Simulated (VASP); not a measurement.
# TlB (F-43m) in VASP: notebook

Aim: see how the results for TlB move with the level of theory and the settings. Levels: r2SCAN+D3(BJ), r2SCAN, r2SCANh. Tasks: relaxation of cell and atoms, relaxation of the atoms, single point.

Everything below comes from runs of VASP 6.6.1. Logs are shortened: lines on timing, memory, paths and dates and some standing lists are left out, and cuts for length are marked.

**1. The crystal as given**

The structure is cubic, space group F-43m (No. 216). Conventional cell: a = 5.825 Å, b = 5.825 Å, c = 5.825 Å, α = 90.00°, β = 90.00°, γ = 90.00°. Around Tl (site symmetry -43m) lie 4 B at 2.52 Å. B (site symmetry -43m) is surrounded by 4 Tl at 2.52 Å.

The cell was built by a generator and needn't be a form met in nature.

**2. Relaxation of cell and atoms, r2SCAN+D3(BJ)**

INCAR

```
ALGO = Normal
EDIFF = 1E-6
EDIFFG = -0.005
ENCUT = 600
IBRION = 2
ISIF = 3
ISMEAR = 0
IVDW = 12
LASPH = T
LCHARG = F
LMIXTAU = T
LREAL = F
LWAVE = F
METAGGA = R2SCAN
NELM = 80
NSW = 40
PREC = Accurate
SIGMA = 0.05
VDW_A1 = 0.49484001
VDW_A2 = 5.73083694
VDW_S6 = 1.0
VDW_S8 = 0.78981345
```

KPOINTS

```
k-points
0
Gamma
  8 8 8
```

POSCAR

```
TlB
1.0
    0.0000000000      2.9122838200      2.9122838200
    2.9122838200      0.0000000000      2.9122838200
    2.9122838200      2.9122838200      0.0000000000
Tl B
1 1
Direct
    0.7500000000      0.7500000000      0.7500000000
    0.0000000000      0.0000000000      0.0000000000
```

Potentials or basis: VASP PAW PBE potentials, release 64 (Tl_d, B).

Launch:

```
> cat potpaw_PBE.64/Tl_d/POTCAR potpaw_PBE.64/B/POTCAR > POTCAR
> mpirun -np 1 vasp_std > vasp.out
```

OUTCAR:

```text
EDIFF = 1E-6
   EDIFFG = -0.005
   ENCUT = 600
   IBRION = 2
   ISIF = 3
   ISMEAR = 0
   IVDW = 12
   LASPH = T
   LREAL = F
   METAGGA = R2SCAN
   NELM = 80
   NSW = 40
   PREC = Accurate
 IVDW          = 12

 ion  position               nearest neighbor table
   1  0.750  0.750  0.750-   2 2.52   2 2.52   2 2.52   2 2.52
   2  0.000  0.000  0.000-   1 2.52   1 2.52   1 2.52   1 2.52

  LATTYP: Found a face centered cubic cell.
 ALAT       =     5.8245676400

  Lattice vectors:

 A1 = (   0.0000000000,   2.9122838200,   2.9122838200)
 A2 = (   2.9122838200,   0.0000000000,   2.9122838200)
 A3 = (   2.9122838200,   2.9122838200,   0.0000000000)

Analysis of symmetry for initial positions (statically):
=====================================================================
 Subroutine PRICEL returns:
 Original cell was already a primitive cell.

 Routine SETGRP: Setting up the symmetry group for a
 face centered cubic supercell.

 Subroutine GETGRP returns: Found 24 space group operations
 (whereof 24 operations were pure point group operations)
 out of a pool of 48 trial point group operations.

The static configuration has the point symmetry T_d .

Analysis of symmetry for dynamics (positions and initial velocities):
=====================================================================
 Subroutine PRICEL returns:
 Original cell was already a primitive cell.

 Routine SETGRP: Setting up the symmetry group for a
 face centered cubic supercell.

 Subroutine GETGRP returns: Found 24 space group operations
 (whereof 24 operations were pure point group operations)
 out of a pool of 48 trial point group operations.

The dynamic configuration has the point symmetry T_d .

 Subroutine INISYM returns: Found 24 space group operations
 (whereof 24 operations are pure point group operations),
 and found     1 'primitive' translations

----------------------------------------------------------------------------------------

                                     Primitive cell

  volume of cell :      49.4005

  direct lattice vectors                    reciprocal lattice vectors
     0.000000000  2.912283820  2.912283820    -0.171686563  0.171686563  0.171686563
     2.912283820  0.000000000  2.912283820     0.171686563 -0.171686563  0.171686563
     2.912283820  2.912283820  0.000000000     0.171686563  0.171686563 -0.171686563

  length of vectors
     4.118591276  4.118591276  4.118591276     0.297369850  0.297369850  0.297369850

  position of ions in fractional coordinates (direct lattice)
     0.750000000  0.750000000  0.750000000
     0.000000000  0.000000000  0.000000000

  ion indices of the primitive-cell ions
   primitive index   ion index
                 1           1
                 2           2

----------------------------------------------------------------------------------------

 KPOINTS: k-points

Automatic generation of k-mesh.
 Grid dimensions read from file:
 generate k-points for:    8    8    8

 Generating k-lattice:

  Cartesian coordinates                     Fractional coordinates (reciprocal lattice)
    -0.021460820  0.021460820  0.021460820     0.125000000  0.000000000  0.000000000
     0.021460820 -0.021460820  0.021460820     0.000000000  0.125000000  0.000000000
     0.021460820  0.021460820 -0.021460820     0.000000000  0.000000000  0.125000000

  Length of vectors
     0.037171231  0.037171231  0.037171231

  Shift w.r.t. Gamma in fractional coordinates (k-lattice)
     0.000000000  0.000000000  0.000000000

 Subroutine IBZKPT returns following result:
 ===========================================

 Found     29 irreducible k-points:

 Following reciprocal coordinates:
            Coordinates               Weight
  0.000000  0.000000  0.000000      1.000000
  0.125000  0.000000  0.000000      8.000000
  0.250000  0.000000  0.000000      8.000000
  0.375000  0.000000  0.000000      8.000000
  0.500000  0.000000  0.000000      4.000000
  0.125000  0.125000  0.000000      6.000000
[... 16 lines left out ...]
  0.500000  0.250000  0.125000     48.000000
 -0.375000  0.250000  0.125000     24.000000
 [... further k-points ...]
   k-points           NKPTS =     29   k-points in BZ     NKDIM =     29   number of bands    NBANDS=     12
   number of dos      NEDOS =    301   number of ions     NIONS =      2
   total plane-waves  NPLWV =  46656
   dimension x,y,z NGX =    36 NGY =   36 NGZ =   36
   dimension x,y,z NGXF=    72 NGYF=   72 NGZF=   72
   ions per type =               1   1
   NGX,Y,Z   is equivalent  to a cutoff of  14.53, 14.53, 14.53 a.u.
   NGXF,Y,Z  is equivalent  to a cutoff of  29.06, 29.06, 29.06 a.u.
 SYSTEM =  unknown system
   PREC   = accura    normal or accurate (medium, high low for compatibility)
   ISTART =      0    job   : 0-new  1-cont  2-samecut
   ICHARG =      2    charge: 1-file 2-atom 10-const
   ISPIN  =      1    spin polarized calculation?
   LNONCOLLINEAR =      F non collinear calculations
   LSORBIT =      F    spin-orbit coupling
   LASPH  =      T    aspherical Exc in radial PAW
   ENCUT  =  600.0 eV  44.10 Ry    6.64 a.u.   8.23  8.23  8.23*2*pi/ulx,y,z
   NELM   =     80;   NELMIN=  2; NELMDL= -5     # of ELM steps
   EDIFF  = 0.1E-05   stopping-criterion for ELM
   LREAL  =      F    real-space projection
   EDIFFG = -.5E-02   stopping-criterion for IOM
   NSW    =     40    number of steps for IOM
   IBRION =      2    ionic relax: 0-MD 1-quasi-New 2-CG
   NFREE  =      1    steps in history (QN), initial steepest desc. (CG)
   ISIF   =      3    stress and relaxation
   ISYM   =      2    0-nonsym 1-usesym 2-fastsym
   POTIM  = 0.5000    time-step for ionic-motion
   TEBEG  =    0.0;   TEEND  =   0.0 temperature during run
   PSTRESS=    0.0 pullay stress
   NELECT =      16.0000    total number of electrons
   NUPDOWN=      -1.0000    fix difference up-down
   EMIN   =  10.00;   EMAX   =-10.00  energy-range for DOS
   EFERMI =   0.00;   METHOD = LEGACY
   ISMEAR =     0;   SIGMA  =   0.05  broadening in eV -4-tet -1-fermi 0-gaus
   EFERMI_NEDOS =   21; number of points for ismear=-14 and -15
   IALGO  =     38    algorithm
   IMIX   =      4    mixing-type and parameters
     AMIX     =   0.40;   BMIX     =  1.00
     AMIX_MAG =   1.60;   BMIX_MAG =  1.00
  volume/ion in A,a.u.               =      24.70       166.69
  Fermi-wavevector in a.u.,A,eV,Ry     =   1.124271  2.124565 17.197573  1.263986
  Thomas-Fermi vector in A             =   2.260942
   LORBIT       =      0    0 simple, 1 ext, 2 COOP (PROOUT), +10 PAW based schemes
   METAGGA = R2SCAN    functional components
   LHFCALC =     F    Hartree Fock is set to
   AEXX    =    0.0000 exact exchange contribution
   IVDW    =    12    specifies the selected vdW correction
   LEPSILON=     F    determine dielectric tensor
   LRPA    =     F    only Hartree local field effects (RPA)
 conjugate gradient relaxation of ions
 non-spin polarized calculation
 Gauss-broadening in eV      SIGMA  =   0.05
  energy-cutoff  :      600.00
  volume of cell :       49.40
 maximum number of plane-waves:      1676
 NGX is ok and might be reduce to    36
   NGX = 17   NGY = 17   NGZ = 17

--------------------------------------- Ionic step        1  -------------------------------------------

 number of electron      16.0000000 magnetization

 Free energy of the ion-electron system (eV)
  ---------------------------------------------------
  ext. energy  EPLUGINS =         0.00000000
  ---------------------------------------------------
  free energy    TOTEN  =       -57.29005444 eV

  energy without entropy =      -57.28905176  energy(sigma->0) =      -57.28955310

 E-fermi :   2.9754     XC(G=0):  -9.6295

 val. band max:        2.8628274449   @ k =  -0.3750   0.1250   0.0000
 cond. band min:       3.0047915907   @ k =   0.5000   0.1250   0.0000
 fundamental gap:      0.1419641458
 Fermi energy:         2.9754419619

 k-point     1 :       0.0000    0.0000    0.0000
  band No.  band energies     occupation
      1      -8.5444      2.00000
      2      -8.5444      2.00000
      3      -8.5444      2.00000
      4      -8.2941      2.00000
      5      -8.2941      2.00000
      6      -6.9294      2.00000
      7       5.1589      0.00000
      8       5.1736      0.00000
      9       5.1736      0.00000
     10       5.1736      0.00000
     11       9.3586      0.00000
     12       9.3586      0.00000

 k-point     2 :       0.1250    0.0000    0.0000
  band No.  band energies     occupation
      1      -8.5675      2.00000
      2      -8.5288      2.00000
      3      -8.5288      2.00000
      4      -8.2944      2.00000
      5      -8.2944      2.00000
      6      -6.7084      2.00000
      7       3.4128      0.00000
      8       4.9447      0.00000
      9       4.9447      0.00000
     10       6.1022      0.00000
     11       9.1339      0.00000
     12       9.6451      0.00000
[... 427 lines left out ...]
 VOLUME and BASIS-vectors are now :
 -----------------------------------------------------------------------------
  energy-cutoff  :      600.00
  volume of cell :       39.93
      direct lattice vectors                 reciprocal lattice vectors
    -0.000000000  2.712753738  2.712753738    -0.184314556  0.184314556  0.184314556
     2.712753738  0.000000000  2.712753738     0.184314556 -0.184314556  0.184314556
     2.712753738  2.712753738 -0.000000000     0.184314556  0.184314556 -0.184314556

 POSITION                                       TOTAL-FORCE (eV/Angst)
 -----------------------------------------------------------------------------------
      4.06913      4.06913      4.06913        -0.000000     -0.000000     -0.000000
      0.00000      0.00000      0.00000         0.000000      0.000000      0.000000
 -----------------------------------------------------------------------------------
    total drift:                               -0.000000     -0.000000     -0.000000

  FREE ENERGIE OF THE ION-ELECTRON SYSTEM (eV)
  ---------------------------------------------------
  free  energy   TOTEN  =       -57.7888092780 eV

  energy  without entropy=      -57.7860358756  energy(sigma->0) =      -57.78742258

--------------------------------------- Ionic step        4  -------------------------------------------

 number of electron      16.0000001 magnetization

 Free energy of the ion-electron system (eV)
  ---------------------------------------------------
  ext. energy  EPLUGINS =         0.00000000
  ---------------------------------------------------
  free energy    TOTEN  =       -57.55680829 eV

  energy without entropy =      -57.55386057  energy(sigma->0) =      -57.55533443

 E-fermi :   4.8050     XC(G=0): -10.6982

 val. band max:        4.7894764174   @ k =  -0.1250   0.1250   0.0000
 cond. band min:       4.8091159680   @ k =   0.5000   0.2500   0.0000
 fundamental gap:      0.0196395506
 Fermi energy:         4.8049846928

 k-point     1 :       0.0000    0.0000    0.0000
  band No.  band energies     occupation
      1      -7.1215      2.00000
      2      -7.1215      2.00000
      3      -7.1215      2.00000
      4      -6.6732      2.00000
      5      -6.6732      2.00000
      6      -6.4527      2.00000
      7       7.6061      0.00000
      8       7.6061      0.00000
      9       7.6061      0.00000
     10       8.7651      0.00000
     11      12.1352      0.00000
     12      12.1352      0.00000

 k-point     2 :       0.1250    0.0000    0.0000
  band No.  band energies     occupation
      1      -7.1867      2.00000
      2      -7.0932      2.00000
      3      -7.0932      2.00000
      4      -6.6746      2.00000
      5      -6.6746      2.00000
      6      -6.1476      2.00000
      7       5.9632      0.00000
      8       7.2977      0.00000
      9       7.2977      0.00000
     10       9.3547      0.00000
     11      11.9093      0.00000
     12      12.4971      0.00000
[... 347 lines left out ...]
 VOLUME and BASIS-vectors are now :
 -----------------------------------------------------------------------------
  energy-cutoff  :      600.00
  volume of cell :       39.75
      direct lattice vectors                 reciprocal lattice vectors
    -0.000000000  2.708763136  2.708763136    -0.184586092  0.184586092  0.184586092
     2.708763136  0.000000000  2.708763136     0.184586092 -0.184586092  0.184586092
     2.708763136  2.708763136 -0.000000000     0.184586092  0.184586092 -0.184586092

 POSITION                                       TOTAL-FORCE (eV/Angst)
 -----------------------------------------------------------------------------------
      4.06314      4.06314      4.06314         0.000000      0.000000      0.000000
      0.00000      0.00000      0.00000        -0.000000     -0.000000     -0.000000
 -----------------------------------------------------------------------------------
    total drift:                               -0.000000     -0.000000      0.000000

  FREE ENERGIE OF THE ION-ELECTRON SYSTEM (eV)
  ---------------------------------------------------
  free  energy   TOTEN  =       -57.7889466989 eV

  energy  without entropy=      -57.7859989758  energy(sigma->0) =      -57.78747284

 reached required accuracy - stopping structural energy minimisation
```

It took 3.8 min on 1 thread of Intel Xeon Platinum 8375C at 2.90GHz (Ice Lake), shared host; peak memory 0.24 GiB.

What came out:

```
Free energy                            : -57.7889 eV
Relaxed volume                         : 19.88 Å³/atom
Relaxed cell                           : a = 3.831 Å, b = 3.831 Å, c = 3.831 Å, α = 60.00°, β = 60.00°, γ = 60.00°
Space group after relaxing (to 0.05 Å) : F-43m (No. 216)
Energy gained by relaxing              : 154.2 meV/atom
Ionic steps                            : 4
Pressure after relaxing                : 0.0 GPa
Band gap on the k mesh                 : none (metal or under the smearing width)
Dispersion energy per atom             : -0.116 eV
```

Step by step:
```tsv
step	energy change (eV)	largest force (eV/Å)	pressure (GPa)	volume (Å³)
1	0.0000	0.0000	-8.38	49.40
2	-0.3044	0.0000	-1.31	40.72
3	-0.3083	0.0000	-0.24	39.93
4	-0.3084	0.0000	0.00	39.75
```

Final structure:
```yaml
crystal:
  lattice:
    - [0.00000, 2.70876, 2.70876]
    - [2.70876, 0.00000, 2.70876]
    - [2.70876, 2.70876, 0.00000]
  atoms:
    - { symbol: Tl, position: [0.75000, 0.75000, 0.75000] }
    - { symbol: B, position: [0.00000, 0.00000, 0.00000] }
```

Levels at points of the mesh, in eV from the Fermi level:
| k point | band 6 | band 7 | band 8 | band 9 | band 10 | band 11 |
| --- | --- | --- | --- | --- | --- | --- |
| (0.00, 0.00, 0.00) | -11.26 | 2.80 | 2.80 | 2.80 | 3.96 | 7.33 |
| (0.50, 0.00, 0.00) | -7.84 | -5.46 | 1.18 | 1.18 | 4.33 | 8.34 |
| (0.50, 0.50, 0.00) | -6.11 | -5.87 | -0.93 | -0.93 | 4.43 | 4.67 |

Caveat: the volume moved by over 15 % at a fixed basis, so the end points are rough; the PAW data sets were made with another functional, which shifts forces and pressure a little; pairwise dispersion overbinds metals, which lowers pressure and volume.

(Part 1 of 2 ends here.)
